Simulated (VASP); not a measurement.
# Which native defect does TiAs form most easily?, part 2 of 6

Wanted: a map of the native defects of TiAs, all in one supercell and at one level. The start is a cell from a database of measured crystal structures.

VASP 6.6.1, plane waves and PAW; the level of theory is named at each step.

Still holding for the runs below: The k-mesh is coarse for a metal.

So far. Step 2 (The host at zero pressure): The run ended after 10 ionic steps, 0.372 eV below its first step, once forces and stress met EDIFFG = -0.02. The relaxed cell has a = 3.598, c = 11.961 Å (conventional setting).

The database entry behind the starting cell differs from later determinations by our own check (an axis about 2.0 % long against later determinations), so it need not match the best structure at ambient conditions.

**3. Relax the host again, on a new basis**

Level of this step: PBEsol; plane waves and PAW (As, Ti) (VASP).

The volume changed by more than 5 %, so the plane waves of the start no longer fit; a second relaxation removes that error.

Contents of INCAR:

```
SYSTEM = TiAs
PREC = Accurate
ENCUT = 350
EDIFF = 1E-06
NELM = 120
ISMEAR = 0
SIGMA = 0.05
LREAL = .FALSE.
ALGO = Normal
GGA = PS
NBANDS = 26
LASPH = .TRUE.
LORBIT = 11
LWAVE = .FALSE.
LCHARG = .FALSE.
KPAR = 8
IBRION = 2
NSW = 30
ISIF = 3
EDIFFG = -0.02
POTIM = 0.4
```

Contents of POSCAR:

```
TiAs
1.0
    3.5984022530      0.0000000000      0.0000000000
   -1.7992011265      3.1163077641      0.0000000000
    0.0000000000      0.0000000000     11.9612722151
As Ti
4 4
Direct
    0.6666666667      0.3333333333      0.2500000000
    0.3333333333      0.6666666667      0.7500000000
    0.0000000000      0.0000000000      0.5000000000
    0.0000000000      0.0000000000      0.0000000000
    0.6666666667      0.3333333333      0.8826302581
    0.3333333333      0.6666666667      0.3826302581
    0.6666666667      0.3333333333      0.6173697419
    0.3333333333      0.6666666667      0.1173697419
```

Contents of KPOINTS:

```
Automatic mesh
0
Gamma
6 6 2
0 0 0
```

The projector-augmented-wave data sets are As and Ti (PBE family, release 64).

On the command line:

```sh
> mpirun -np 8 vasp_std
```

What it wrote:

```text
[banner, memory and clock lines left out]
running    8 mpi-ranks, on    1 nodes
 distrk:  each k-point on    1 cores,    8 groups
 distr:  one band on    1 cores,    1 groups

 POSCAR found type information on POSCAR AsTi
 POSCAR found :  2 types and       8 ions
 [... a notice as in an earlier step ...]

 [... a notice as in an earlier step ...]

 LDA part: xc-table for (Slater+PW92), standard interpolation
 POSCAR, INCAR and KPOINTS ok, starting setup
 FFT: planning ... GRIDC
 FFT: planning ... GRID_SOFT
 FFT: planning ... GRID
 WAVECAR not read
 entering main loop
       N       E                     dE             d eps       ncg     rms          rms(c)
DAV:   1     0.174016371511E+03    0.17402E+03   -0.10094E+04   728   0.897E+02
DAV:   2    -0.362103836811E+02   -0.21023E+03   -0.20117E+03   728   0.227E+02
DAV:   3    -0.691684053181E+02   -0.32958E+02   -0.32499E+02  1086   0.848E+01
DAV:   4    -0.701745753392E+02   -0.10062E+01   -0.10014E+01   968   0.155E+01
DAV:   5    -0.701953963728E+02   -0.20821E-01   -0.20801E-01  1008   0.207E+00    0.306E+01
DAV:   6    -0.617981225742E+02    0.83973E+01   -0.61007E+01   978   0.432E+01    0.638E+00
DAV:   7    -0.614803085179E+02    0.31781E+00   -0.49710E+00  1054   0.140E+01    0.621E+00
DAV:   8    -0.613597433267E+02    0.12057E+00   -0.88562E-01   922   0.583E+00    0.103E+00
DAV:   9    -0.613506275020E+02    0.91158E-02   -0.57170E-02  1028   0.158E+00    0.373E-01
DAV:  10    -0.613505264805E+02    0.10102E-03   -0.48306E-03   996   0.314E-01    0.106E-01
DAV:  11    -0.613503817171E+02    0.14476E-03   -0.92000E-04   996   0.158E-01    0.555E-02
DAV:  12    -0.613503883512E+02   -0.66340E-05   -0.33558E-04   980   0.107E-01    0.297E-02
DAV:  13    -0.613503811918E+02    0.71594E-05   -0.85078E-05   986   0.499E-02    0.979E-03
DAV:  14    -0.613503791710E+02    0.20208E-05   -0.65050E-06   944   0.143E-02    0.367E-03
DAV:  15    -0.613503785293E+02    0.64165E-06   -0.37303E-06   696   0.845E-03
   1 F= -.61350379E+02 E0= -.61348536E+02  d E =-.613504E+02
 curvature:   0.00 expect dE= 0.000E+00 dE for cont linesearch  0.000E+00
 trial: gam= 0.00000 g(F)=  0.126E-04 g(S)=  0.339E-05 ort = 0.000E+00 (trialstep = 0.100E+01)
 search vector abs. value=  0.160E-04
 reached required accuracy - stopping structural energy minimisation
```

Elapsed: 12 s, on 8 MPI ranks of Intel Xeon Platinum 8259CL at 2.50GHz (Skylake/Cascade Lake), shared host; peak memory 1.8 GiB.

From OUTCAR (step 3):

```text
  LATTYP: Found a hexagonal cell.
 ALAT       =     3.5984022530
 C/A-ratio  =     3.3240508910

 Found     14 irreducible k-points:

   ENCUT  =  350.0 eV  25.72 Ry    5.07 a.u.   5.49  5.49 18.25*2*pi/ulx,y,z

   NELECT =      36.0000    total number of electrons

 E-fermi :   5.3426

 k-point     2 :       0.1667    0.0000    0.0000
  band No.  band energies     occupation
    ...
     14       3.5992      2.00000
     15       3.9566      2.00000
     16       4.4069      2.00000
     17       4.5413      2.00000
     18       5.1609      2.00000
     19       5.4532      0.00176
     20       5.6978      0.00000
     21       5.7115      0.00000
     22       5.8178      0.00000
     23       6.4706      0.00000
    ...

 k-point     3 :       0.3333   -0.0000    0.0000
  band No.  band energies     occupation
    ...
     14       3.0251      2.00000
     15       3.3653      2.00000
     16       3.9798      2.00000
     17       4.0391      2.00000
     18       4.6610      2.00000
     19       5.6998      0.00000
     20       5.9370      0.00000
     21       6.1180      0.00000
     22       6.1587      0.00000
     23       6.5999      0.00000
    ...

  Total        0.0114388      0.0114388      0.0210182      0.0000000      0.0000000      0.0000000
  in kB        0.1366352      0.1366352      0.2510608      0.0000000      0.0000000      0.0000000
  external PRESSURE =       0.1747771 kB  Pullay stress =       0.0000000 kB

  energy-cutoff  :      350.00
  volume of cell :      134.13
      direct lattice vectors                 reciprocal lattice vectors
     3.598402253  0.000000000  0.000000000     0.277901115  0.160446284  0.000000000
    -1.799201127  3.116307764  0.000000000     0.000000000  0.320892568  0.000000000
     0.000000000  0.000000000 11.961272215     0.000000000  0.000000000  0.083603147

 POSITION                                       TOTAL-FORCE (eV/Angst)
 -----------------------------------------------------------------------------------
      1.79920      1.03877      2.99032        -0.000000      0.000000      0.000000
     -0.00000      2.07754      8.97095         0.000000     -0.000000      0.000000
      0.00000      0.00000      5.98064         0.000000      0.000000      0.000000
      0.00000      0.00000      0.00000         0.000000      0.000000      0.000000
      1.79920      1.03877     10.55738        -0.000000     -0.000000      0.009036
     -0.00000      2.07754      4.57674         0.000000      0.000000      0.009036
      1.79920      1.03877      7.38453         0.000000     -0.000000     -0.009036
     -0.00000      2.07754      1.40389         0.000000      0.000000     -0.009036
 -----------------------------------------------------------------------------------
    total drift:                                0.000000      0.000000      0.000000

  FREE ENERGIE OF THE ION-ELECTRON SYSTEM (eV)
  ---------------------------------------------------
  free  energy   TOTEN  =       -61.3503785293 eV

  energy  without entropy=      -61.3466943771  energy(sigma->0) =      -61.34853645

 total charge
# of ion       s       p       d       tot
------------------------------------------
    1        1.213   1.610   0.045   2.868
    2        1.213   1.610   0.045   2.868
    3        1.216   1.700   0.064   2.979
    4        1.216   1.700   0.064   2.979
    5        0.402   0.615   2.602   3.619
    6        0.402   0.615   2.602   3.619
    7        0.402   0.615   2.602   3.619
    8        0.402   0.615   2.602   3.619
--------------------------------------------------
tot          6.465   9.081  10.624  26.170

[... 6 parts as in an earlier step ...]

[... 6 further parts left out ...]
```

Little changed from the start: no atom moved by 0.005 Å and no cell edge by 0.1 %.

This step gave:

| Quantity | Value |
| --- | --- |
| electronic cycles | 15 |
| free energy (TOTEN) | -61.3504 eV |
| energy at zero smearing | -61.3485 eV |

The start already met the threshold, so nothing moved.

**4. The perfect supercell**

System of this step: TiAs. Symmetry: P6_3/mmc, No. 194, hexagonal system. Conventional cell: a = 3.598 Å, b = 3.598 Å, c = 11.961 Å, α = 90.00°, β = 90.00°, γ = 120.00°. Nearest to As lie 6 Ti at 2.61 Å. As has 6 Ti at 2.51 Å nearest. Nearest to Ti lie 6 As at 2.51 to 2.61 Å. Farther neighbours are not listed.

The same cell, mesh and cutoff without the defect give the energy to subtract and, in a gapped host, the band edges to count from, so that most errors cancel.

Contents of INCAR:

```
SYSTEM = TiAs
PREC = Normal
ENCUT = 300
EDIFF = 1E-05
NELM = 120
ISMEAR = 1
SIGMA = 0.2
LREAL = Auto
ALGO = Fast
GGA = PS
NBANDS = 96
LASPH = .TRUE.
LORBIT = 11
LWAVE = .FALSE.
LCHARG = .FALSE.
KPAR = 4
NCORE = 2
```

Contents of POSCAR:

```
TiAs
1.0
    7.1968045060      0.0000000000      0.0000000000
   -3.5984022530      6.2326155282      0.0000000000
    0.0000000000      0.0000000000     11.9612722151
As Ti
16 16
Direct
    0.3333333334      0.1666666666      0.2500000000
    0.3333333334      0.6666666666      0.2500000000
    0.8333333334      0.1666666666      0.2500000000
    0.8333333334      0.6666666666      0.2500000000
    0.1666666666      0.3333333334      0.7500000000
    0.1666666666      0.8333333333      0.7500000000
    0.6666666666      0.3333333334      0.7500000000
    0.6666666666      0.8333333333      0.7500000000
    0.0000000000      0.0000000000      0.5000000000
    0.0000000000      0.5000000000      0.5000000000
    0.5000000000      0.0000000000      0.5000000000
    0.5000000000      0.5000000000      0.5000000000
    0.0000000000      0.0000000000      0.0000000000
    0.0000000000      0.5000000000      0.0000000000
    0.5000000000      0.0000000000      0.0000000000
    0.5000000000      0.5000000000      0.0000000000
    0.3333333334      0.1666666666      0.8826302581
    0.3333333334      0.6666666666      0.8826302581
    0.8333333334      0.1666666666      0.8826302581
    0.8333333334      0.6666666666      0.8826302581
    0.1666666666      0.3333333334      0.3826302581
    0.1666666666      0.8333333333      0.3826302581
    0.6666666666      0.3333333334      0.3826302581
    0.6666666666      0.8333333333      0.3826302581
    0.3333333334      0.1666666666      0.6173697419
    0.3333333334      0.6666666666      0.6173697419
    0.8333333334      0.1666666666      0.6173697419
    0.8333333334      0.6666666666      0.6173697419
    0.1666666666      0.3333333334      0.1173697419
    0.1666666666      0.8333333333      0.1173697419
    0.6666666666      0.3333333334      0.1173697419
    0.6666666666      0.8333333333      0.1173697419
```

Contents of KPOINTS:

```
Automatic mesh
0
Gamma
4 4 2
0 0 0
```

On the command line:

```sh
> mpirun -np 8 vasp_std
```

What it wrote:

```text
[banner, memory and clock lines left out]
running    8 mpi-ranks, on    1 nodes
 distrk:  each k-point on    2 cores,    4 groups
 distr:  one band on    2 cores,    1 groups

 POSCAR found type information on POSCAR AsTi
 POSCAR found :  2 types and      32 ions
 [... a notice as in an earlier step ...]

 LDA part: xc-table for (Slater+PW92), standard interpolation
 POSCAR, INCAR and KPOINTS ok, starting setup
 FFT: planning ... GRIDC
 FFT: planning ... GRID_SOFT
 FFT: planning ... GRID
 WAVECAR not read
 entering main loop
       N       E                     dE             d eps       ncg     rms          rms(c)
DAV:   1     0.755236734882E+03    0.75524E+03   -0.34426E+04  1536   0.849E+02
DAV:   2    -0.107171569264E+03   -0.86241E+03   -0.82691E+03  1536   0.251E+02
DAV:   3    -0.272176603531E+03   -0.16501E+03   -0.16095E+03  2160   0.103E+02
DAV:   4    -0.280323233139E+03   -0.81466E+01   -0.80652E+01  1992   0.248E+01
DAV:   5    -0.280479040049E+03   -0.15581E+00   -0.15527E+00  1928   0.340E+00    0.611E+01
RMM:   6    -0.241750178522E+03    0.38729E+02   -0.19104E+02  1551   0.452E+01    0.773E+00
RMM:   7    -0.246596623923E+03   -0.48464E+01   -0.57811E+01  1757   0.148E+01    0.115E+01
RMM:   8    -0.246994817884E+03   -0.39819E+00   -0.67209E+00  1916   0.628E+00    0.976E+00
RMM:   9    -0.249474312466E+03   -0.24795E+01   -0.67945E+00  1890   0.601E+00    0.110E+01
RMM:  10    -0.258531204227E+03   -0.90569E+01   -0.20138E+02  2928   0.440E+01    0.280E+01
RMM:  11    -0.246306551705E+03    0.12225E+02   -0.32555E+01  2252   0.170E+01    0.114E+01
RMM:  12    -0.246137502291E+03    0.16905E+00   -0.64002E-01  1777   0.201E+00    0.108E+01
RMM:  13    -0.245698993750E+03    0.43851E+00   -0.91872E-01  1980   0.235E+00    0.746E+00
RMM:  14    -0.245747041984E+03   -0.48048E-01   -0.70604E-02  1908   0.678E-01    0.662E+00
RMM:  15    -0.245517602697E+03    0.22944E+00   -0.36594E-01  2279   0.179E+00    0.414E+00
RMM:  16    -0.245438458239E+03    0.79144E-01   -0.76625E-02  1861   0.842E-01    0.304E+00
RMM:  17    -0.245367942342E+03    0.70516E-01   -0.21561E-01  2201   0.106E+00    0.185E+00
RMM:  18    -0.245346648707E+03    0.21294E-01   -0.41295E-02  1863   0.577E-01    0.121E+00
RMM:  19    -0.245346401234E+03    0.24747E-03   -0.14965E-02  1943   0.198E-01    0.123E+00
RMM:  20    -0.245337957697E+03    0.84435E-02   -0.18996E-02  2061   0.434E-01    0.678E-01
RMM:  21    -0.245334207260E+03    0.37504E-02   -0.16709E-02  2077   0.339E-01    0.221E-01
RMM:  22    -0.245333920437E+03    0.28682E-03   -0.39371E-03  1921   0.136E-01    0.824E-02
RMM:  23    -0.245333949553E+03   -0.29116E-04   -0.77480E-04  1897   0.515E-02    0.533E-02
RMM:  24    -0.245333938970E+03    0.10583E-04   -0.82980E-05  1677   0.196E-02    0.378E-02
RMM:  25    -0.245333911045E+03    0.27924E-04   -0.66618E-05  1668   0.231E-02    0.217E-02
RMM:  26    -0.245333905539E+03    0.55063E-05   -0.74125E-05  1653   0.156E-02
   1 F= -.24533391E+03 E0= -.24532297E+03  d E =-.328038E-01
```

Run time: 54 s. Hardware: 8 MPI ranks; peak memory 1.7 GiB; 5.7 min of CPU time.

OUTCAR, selected parts (step 4):

```text
  LATTYP: Found a hexagonal cell.
 ALAT       =     7.1968045060
 C/A-ratio  =     1.6620254455

 Found      8 irreducible k-points:

   k-points           NKPTS =      8   k-points in BZ     NKDIM =      8   number of bands    NBANDS=     96

   dimension x,y,z NGX =    30 NGY =   30 NGZ =   54
   dimension x,y,z NGXF=    60 NGYF=   60 NGZF=  108

   ENCUT  =  300.0 eV  22.05 Ry    4.70 a.u.  10.16 10.16 16.89*2*pi/ulx,y,z

   NELECT =     144.0000    total number of electrons

 E-fermi :   5.3843

 k-point     1 :       0.0000    0.0000    0.0000
  band No.  band energies     occupation
    ...
     68       4.5672      2.00000
     69       5.0714      2.04945
     70       5.0714      2.04945
     71       5.1752      2.05843
     72       5.1752      2.05843
     73       5.7085     -0.04420
     74       5.7085     -0.04420
     75       5.7085     -0.04420
     76       5.7607     -0.02297
     77       5.7607     -0.02297
    ...

 k-point     2 :       0.2500    0.0000    0.0000
  band No.  band energies     occupation
    ...
     69       4.7805      2.00017
     70       4.8296      2.00063
     71       4.8296      2.00063
     72       5.3185      1.52472
     73       5.3434      1.33839
     74       5.7018     -0.04730
     75       5.7102     -0.04340
     76       5.7549     -0.02495
     77       5.8238     -0.00803
     78       5.9645     -0.00032
    ...

  Total       -0.0219996     -0.0219996      0.2669213     -0.0000000     -0.0000000      0.0000000
  in kB       -0.0656959     -0.0656959      0.7970882     -0.0000000     -0.0000000      0.0000000
  external PRESSURE =       0.2218988 kB  Pullay stress =       0.0000000 kB

  energy-cutoff  :      300.00
  volume of cell :      536.52
      direct lattice vectors                 reciprocal lattice vectors
     7.196804506  0.000000000  0.000000000     0.138950558  0.080223142  0.000000000
    -3.598402253  6.232615528  0.000000000     0.000000000  0.160446284  0.000000000
     0.000000000  0.000000000 11.961272215     0.000000000  0.000000000  0.083603147

 POSITION                                       TOTAL-FORCE (eV/Angst)
 -----------------------------------------------------------------------------------
      1.79920      1.03877      2.99032         0.000000     -0.000000      0.000000
      0.00000      4.15508      2.99032         0.000000     -0.000000      0.000000
      5.39760      1.03877      2.99032         0.000000     -0.000000      0.000000
      3.59840      4.15508      2.99032         0.000000     -0.000000      0.000000
     -0.00000      2.07754      8.97095        -0.000000      0.000000      0.000000
     -1.79920      5.19385      8.97095        -0.000000     -0.000000      0.000000
      3.59840      2.07754      8.97095        -0.000000      0.000000      0.000000
      1.79920      5.19385      8.97095        -0.000000      0.000000      0.000000
      0.00000      0.00000      5.98064         0.000000      0.000000      0.000000
     -1.79920      3.11631      5.98064         0.000000      0.000000      0.000000
      3.59840      0.00000      5.98064         0.000000      0.000000      0.000000
      1.79920      3.11631      5.98064         0.000000      0.000000      0.000000
      0.00000      0.00000      0.00000         0.000000      0.000000      0.000000
     -1.79920      3.11631      0.00000         0.000000      0.000000      0.000000
      3.59840      0.00000      0.00000         0.000000      0.000000      0.000000
      1.79920      3.11631      0.00000         0.000000      0.000000      0.000000
      1.79920      1.03877     10.55738         0.000000      0.000000      0.070822
      0.00000      4.15508     10.55738         0.000000     -0.000000      0.070822
      5.39760      1.03877     10.55738         0.000000     -0.000000      0.070822
      3.59840      4.15508     10.55738         0.000000      0.000000      0.070822
     -0.00000      2.07754      4.57674         0.000000     -0.000000      0.070822
     -1.79920      5.19385      4.57674        -0.000000      0.000000      0.070822
      3.59840      2.07754      4.57674         0.000000      0.000000      0.070822
      1.79920      5.19385      4.57674         0.000000      0.000000      0.070822
      1.79920      1.03877      7.38453         0.000000     -0.000000     -0.070822
      0.00000      4.15508      7.38453         0.000000      0.000000     -0.070822
      5.39760      1.03877      7.38453         0.000000     -0.000000     -0.070822
      3.59840      4.15508      7.38453         0.000000     -0.000000     -0.070822
     -0.00000      2.07754      1.40389        -0.000000      0.000000     -0.070822
     -1.79920      5.19385      1.40389         0.000000      0.000000     -0.070822
      3.59840      2.07754      1.40389        -0.000000      0.000000     -0.070822
      1.79920      5.19385      1.40389         0.000000      0.000000     -0.070822
 -----------------------------------------------------------------------------------
    total drift:                               -0.000000      0.000000      0.000000

  FREE ENERGIE OF THE ION-ELECTRON SYSTEM (eV)
  ---------------------------------------------------
  free  energy   TOTEN  =      -245.3339055390 eV

  energy  without entropy=     -245.3011016993  energy(sigma->0) =     -245.32297093

 total charge
# of ion       s       p       d       tot
------------------------------------------
    1        1.213   1.610   0.045   2.868
    2        1.213   1.610   0.045   2.868
    3        1.213   1.610   0.045   2.868
    4        1.213   1.610   0.045   2.868
    5        1.213   1.610   0.045   2.868
    6        1.213   1.610   0.045   2.868
    7        1.213   1.610   0.045   2.868
    8        1.213   1.610   0.045   2.868
    9        1.216   1.698   0.064   2.979
   10        1.216   1.698   0.064   2.979
   11        1.216   1.698   0.064   2.979
   12        1.216   1.698   0.064   2.979
   13        1.216   1.698   0.064   2.979
   14        1.216   1.698   0.064   2.979
   15        1.216   1.698   0.064   2.979
   16        1.216   1.698   0.064   2.979
   17        0.401   0.615   2.604   3.621
   18        0.401   0.615   2.604   3.621
   19        0.401   0.615   2.604   3.621
   20        0.401   0.615   2.604   3.621
   21        0.401   0.615   2.604   3.621
   22        0.401   0.615   2.604   3.621
   23        0.401   0.615   2.604   3.621
   24        0.401   0.615   2.604   3.621
   25        0.401   0.615   2.604   3.621
   26        0.401   0.615   2.604   3.621
   27        0.401   0.615   2.604   3.621
   28        0.401   0.615   2.604   3.621
   29        0.401   0.615   2.604   3.621
   30        0.401   0.615   2.604   3.621
   31        0.401   0.615   2.604   3.621
   32        0.401   0.615   2.604   3.621
--------------------------------------------------
tot         25.857  36.298  42.542 104.697

[... 2 parts as in an earlier step ...]

[... 7 further parts left out ...]
```

This step gave:

```yaml
electronic_cycles: 26
electrons: 144
free_energy_toten: -245.3339 eV
energy_at_zero_smearing: -245.3230 eV
fermi_energy: 5.384 eV
```

Force (size) by element, in eV/Å:

```
element  atoms    mean  spread (r.m.s.)   least  largest
     As     16  0.0000           0.0000  0.0000   0.0000
     Ti     16  0.0708           0.0000  0.0708   0.0708
```

The atoms with the largest values:

```
atom        x, y, z (Å)             force (eV/Å)
Ti32   1.80, 5.19, 1.40  0.0000, 0.0000, -0.0708
Ti31   3.60, 2.08, 1.40  0.0000, 0.0000, -0.0708
Ti30  -1.80, 5.19, 1.40  0.0000, 0.0000, -0.0708
Ti29   0.00, 2.08, 1.40  0.0000, 0.0000, -0.0708
Ti28   3.60, 4.16, 7.38  0.0000, 0.0000, -0.0708
Ti27   5.40, 1.04, 7.38  0.0000, 0.0000, -0.0708
Ti26   0.00, 4.16, 7.38  0.0000, 0.0000, -0.0708
Ti25   1.80, 1.04, 7.38  0.0000, 0.0000, -0.0708
```

The host is treated as a metal, as its relaxation found a gap under 0.3 eV or none, and only the neutral defect is run.

(Part 2 of 6 ends here.)

[Lines on the potential files, build, host, timing and source positions are cut from VASP's logs without a mark.]

[Logs are printed without paths, hosts, clocks, repeated set-up lines and the standing remarks that a program may print on its own settings, such as how far it seeks lower states.]

[Hosts, paths, dates, database ids (printed as entryN), source tags and the programs' standing remarks are cut or masked in the printed files.]

[In band tables of VASP the shares of atoms and orbitals are scaled to a sum of 1 inside the atoms' spheres.]

[Runs that stopped without an error message from VASP are left out.]
